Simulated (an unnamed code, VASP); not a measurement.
# Cross-check of Ta (Ta wire along [110], 5 atoms a period) between VASP and the unnamed code, part 2 of 2

Aim: how closely do two programs agree when they are given the same cell, functional and k mesh? Of the first pair: The structure shown is the start of the unnamed-code relaxation below; VASP solves that cell, so the two are compared at the walk's first step.

VASP 6.6.1 and the unnamed code.

So far: Starting point; the unnamed code: relaxation, PBE; VASP: single point, PBE, start cell, pair 1.

## (3) VASP: single point, PBE, start cell, pair 1 (continued)

Level of this step: PBE; plane waves and PAW (Ta_pv) (VASP).

Numbers of over 12 decimals in the logs are rounded to 6 here.

Parts of OUTCAR (step 3):

```text
ion  position               nearest neighbor table
   1  0.500  0.500  0.000-   2 2.88   5 2.88   2 2.88   5 2.88   4 3.32   4 3.32   3 3.32   3 3.32

  LATTYP: Found a simple orthorhombic cell.
 ALAT       =     4.6951890000
 B/A-ratio  =     2.1553977912
 C/A-ratio  =     2.4482507520

 Subroutine GETGRP returns: Found  8 space group operations
 (whereof  4 operations were pure point group operations)

The static configuration has the point symmetry C_2v.
 The point group associated with its full space group is D_2h.

 Found     10 irreducible k-points:

   k-points           NKPTS =     10   k-points in BZ     NKDIM =     10   number of bands    NBANDS=     34

   dimension x,y,z NGX =    70 NGY =   80 NGZ =   32
   dimension x,y,z NGXF=   140 NGYF=  160 NGZF=   64

   ENCUT  =  400.0 eV  29.40 Ry    5.42 a.u.  16.50 18.75  7.66*2*pi/ulx,y,z

   NELECT =      55.0000    total number of electrons

 k-points in reciprocal lattice and weights: Automatic mesh
   0.00000000  0.00000000  0.00000000       0.056
   0.00000000  0.00000000  0.05555556       0.111
   0.00000000  0.00000000  0.11111111       0.111
   0.00000000  0.00000000  0.16666667       0.111
   0.00000000  0.00000000  0.22222222       0.111
   0.00000000  0.00000000  0.27777778       0.111
   0.00000000  0.00000000  0.33333333       0.111
   0.00000000  0.00000000  0.38888889       0.111
   0.00000000  0.00000000  0.44444444       0.111
   0.00000000  0.00000000  0.50000000       0.056

 average (electrostatic) potential at core
       1 -44.7542       2 -44.7384       3 -45.2130       4 -45.2130       5 -44.7384

 E-fermi :  -1.7549

 k-point     1 :       0.0000    0.0000    0.0000
  band No.  band energies     occupation
    ...
     24      -2.5144      2.00000
     25      -2.4268      2.00000
     26      -2.3802      1.99999
     27      -1.9909      1.98234
     28      -1.7271      0.72862
     29      -1.5115      0.01525
     30      -1.2984      0.00022
     31      -1.1948      0.00003
     32      -0.8711      0.00000
     33      -0.6897      0.00000
    ...

 k-point     2 :       0.0000    0.0000    0.0556
  band No.  band energies     occupation
    ...
     24      -2.4568      2.00000
     25      -2.4101      2.00000
     26      -2.3931      1.99999
     27      -1.9748      1.97569
     28      -1.7939      1.37150
     29      -1.5064      0.01380
     30      -1.2897      0.00018
     31      -1.0994      0.00000
     32      -0.8390      0.00000
     33      -0.6952      0.00000
    ...

 k-point     3 :       0.0000    0.0000    0.1111
  band No.  band energies     occupation
    ...
     24      -2.4365      2.00000
     25      -2.3900      1.99999
     26      -2.3628      1.99999
     27      -1.9302      1.94176
     28      -1.9081      1.91085
     29      -1.4921      0.01038
     30      -1.2688      0.00012
     31      -0.8972      0.00000
     32      -0.7494      0.00000
     33      -0.7006      0.00000
    ...

  Total      -12.8716877    -25.0281633    -17.4900383      0.0000000      0.0000000      0.0000000
  in kB      -37.7575243    -73.4170610    -51.3048917      0.0000000      0.0000000      0.0000000
  external PRESSURE =     -54.1598257 kB  Pullay stress =       0.0000000 kB

  energy-cutoff  :      400.00
  volume of cell :      546.19
      direct lattice vectors                 reciprocal lattice vectors
    10.120000000  0.000000000  0.000000000     0.098814229  0.000000000  0.000000000
     0.000000000 11.495000000  0.000000000     0.000000000  0.086994345  0.000000000
     0.000000000  0.000000000  4.695189000     0.000000000  0.000000000  0.212983971

 POSITION                                       TOTAL-FORCE (eV/Angst)
 -----------------------------------------------------------------------------------
      5.06000      5.74760      0.00000         0.000000      0.000000      0.000000
      3.40000      5.74760      2.34760         3.851895     -0.000000      0.000000
      5.06000      3.40000      2.34760         0.000000      5.334557      0.000000
      5.06000      8.09519      2.34760         0.000000     -5.334557      0.000000
      6.72000      5.74760      2.34760        -3.851895     -0.000000      0.000000
 -----------------------------------------------------------------------------------
    total drift:                                0.000000      0.000353     -0.000905

  FREE ENERGIE OF THE ION-ELECTRON SYSTEM (eV)
  ---------------------------------------------------
  free  energy   TOTEN  =       -42.8433630134 eV

  energy  without entropy=      -42.7713152240  energy(sigma->0) =      -42.80733912

 total charge
# of ion       s       p       d       tot
------------------------------------------
    1        0.367   6.086   2.155   8.608
    2        0.396   5.998   2.311   8.705
    3        0.403   5.961   2.238   8.603
    4        0.403   5.961   2.238   8.603
    5        0.396   5.998   2.311   8.705
--------------------------------------------------
tot          1.966  30.002  11.255  43.223

[... 3 further parts left out ...]
```

## (4) Side by side

Known differences besides the potentials themselves: the data sets hold 65 valence electrons in the unnamed code (on its default PAW (the set named soft_2) files) and 55 in VASP; the cutoff is 420 eV in the unnamed code and 400 eV in VASP. Total energies have different zeros and are not compared.

Forces (eV/Å; atoms numbered as in POSCAR):

```tsv
atom	unnamed code x, y, z	VASP x, y, z
Ta1	0.000, 0.000, 0.000	0.000, 0.000, 0.000
Ta2	3.848, 0.000, 0.000	3.852, 0.000, 0.000
Ta3	0.000, 5.323, 0.000	0.000, 5.335, 0.000
Ta4	0.000, -5.323, 0.000	0.000, -5.335, 0.000
Ta5	-3.848, 0.000, 0.000	-3.852, 0.000, 0.000
```

The forces differ by 4.5 meV/Å r.m.s., which is 0.2 % of the r.m.s. force of 2.403 eV/Å (both taken over all components).

## (5) the unnamed code: relaxation, PBE

This run makes the geometry at which the two programs are then compared. The cell compared in this pair holds 486.06 Å³, against 546.19 Å³ for the pair before.

The structure compared here is the end of the unnamed-code relaxation.

This is the run of step 2 again, met here at its other cell.

## (6) VASP: single point, PBE, cell relaxed in part, pair 2

The same cell, functional, mesh and smearing now go to VASP, with its own data sets.

INCAR

```
SYSTEM = Ta
PREC = Accurate
ENCUT = 500
EDIFF = 1E-06
NELM = 120
ISMEAR = -1
SIGMA = 0.05
LREAL = .FALSE.
ALGO = Normal
GGA = PE
NBANDS = 34
LASPH = .TRUE.
LORBIT = 11
LWAVE = .FALSE.
LCHARG = .FALSE.
ISIF = 2
GGA_COMPAT = .FALSE.
KPAR = 2
```

POSCAR

```
Ta
1.0
   10.1200000000      0.0000000000      0.0000000000
    0.0000000000     11.4950000000      0.0000000000
    0.0000000000      0.0000000000      4.1783327270
Ta
5
Direct
    0.5000000000      0.5000082220      0.0000000000
    0.3414618230      0.5000082220      0.5000000000
    0.5000000000      0.3271724343      0.5000000000
    0.5000000000      0.6728440097      0.5000000000
    0.6585381770      0.5000082220      0.5000000000
```

KPOINTS

```
Automatic mesh
0
Gamma
1 1 18
0 0 0
```

Potentials, in the order of the species: Ta_pv (PBE family, release 64).

The run is started by

```
$ mpirun -np 2 vasp_std
```

What it wrote:

```text
[... set-up lines as in an earlier step ...]
 entering main loop
       N       E                     dE             d eps       ncg     rms          rms(c)
DAV:   1     0.340725588282E+03    0.34073E+03   -0.27867E+04   984   0.121E+03
DAV:   2    -0.251334256500E+02   -0.36586E+03   -0.35707E+03   858   0.287E+02
DAV:   3    -0.536887968582E+02   -0.28555E+02   -0.27942E+02   866   0.609E+01
DAV:   4    -0.552521576035E+02   -0.15634E+01   -0.15393E+01   920   0.117E+01
[...]
DAV:  18    -0.466398762300E+02   -0.54602E-04   -0.19951E-05   872   0.267E-02    0.467E-03
DAV:  19    -0.466398829498E+02   -0.67198E-05   -0.75905E-06   766   0.146E-02    0.187E-03
DAV:  20    -0.466398829247E+02    0.25095E-07   -0.11935E-06   648   0.397E-03
   1 F= -.46639883E+02 E0= -.46619159E+02  d E =-.414472E-01
```

OUTCAR, selected parts (step 6):

```text
  Total        0.1188856      0.0950563      0.0393955      0.0000000      0.0000000      0.0000000
  in kB        0.3918748      0.3133278      0.1298570      0.0000000      0.0000000      0.0000000
  external PRESSURE =       0.2783532 kB  Pullay stress =       0.0000000 kB

 POSITION                                       TOTAL-FORCE (eV/Angst)
 -----------------------------------------------------------------------------------
      5.06000      5.74759      0.00000         0.000000      0.000000      0.000000
      3.45559      5.74759      2.08917        -0.034160     -0.000000      0.000000
      5.06000      3.76085      2.08917         0.000000     -0.017745      0.000000
      5.06000      7.73434      2.08917         0.000000      0.017745      0.000000
      6.66441      5.74759      2.08917         0.034160     -0.000000      0.000000
 -----------------------------------------------------------------------------------
    total drift:                                0.000000      0.000000      0.000000

  FREE ENERGIE OF THE ION-ELECTRON SYSTEM (eV)
  ---------------------------------------------------
  free  energy   TOTEN  =       -46.6398829247 eV

  energy  without entropy=      -46.5984357557  energy(sigma->0) =      -46.61915934

[... 1 part as in an earlier step ...]

[... 2 further parts left out ...]
[key lines of the parts left out:]
E-fermi :  -1.5395
```

## (7) Differences

What differs besides the data sets and the points named for the pairs above, as far as they apply: the data sets hold 65 valence electrons in the unnamed code (on its default PAW (the set named soft_2) files) and 55 in VASP; the cutoff is 420 eV in the unnamed code and 500 eV in VASP; the unnamed code's pressure holds a Pulay correction, VASP's none. Total energies have different zeros and are not compared.

The two programs side by side:

```tsv
quantity	unnamed code	VASP	difference
pressure (GPa)	0.01	0.03	-0.02
```

The largest component of a force difference here is 34 meV/Å.

## (8) Summary of results

| Quantity | Value |
| --- | --- |
| r.m.s. force difference (single point, PBE, start cell, pair 1) | 0.19 % of the r.m.s. force |
| r.m.s. force difference (single point, PBE, cell relaxed in part, pair 2) | 14 meV/Å |

In words: The r.m.s. force difference is 14 meV/Å (single point, PBE, cell relaxed in part, pair 2), beyond the 12 meV/Å picked in this series as the mark of a large difference. The data sets hold unlike numbers of valence electrons (65 in the unnamed code and 55 in VASP), so part of the differences may come from the potentials. What causes the difference of the single point, PBE, cell relaxed in part, pair 2 pair stays open here. Such differences can come from data sets, numerical settings and the points named under the comparisons, not from the functional's error against experiment.

[Lines on the potential files, build, host, timing and source positions are cut from VASP's logs without a mark.]

[Logs are printed without paths, hosts, clocks, repeated set-up lines and the standing remarks that a program may print on its own settings, such as how far it seeks lower states.]

[Hosts, paths, dates, database ids (printed as entryN), source tags and the programs' standing remarks are cut or masked in the printed files.]

[VASP runs that did not converge can be left out without a line of their own.]
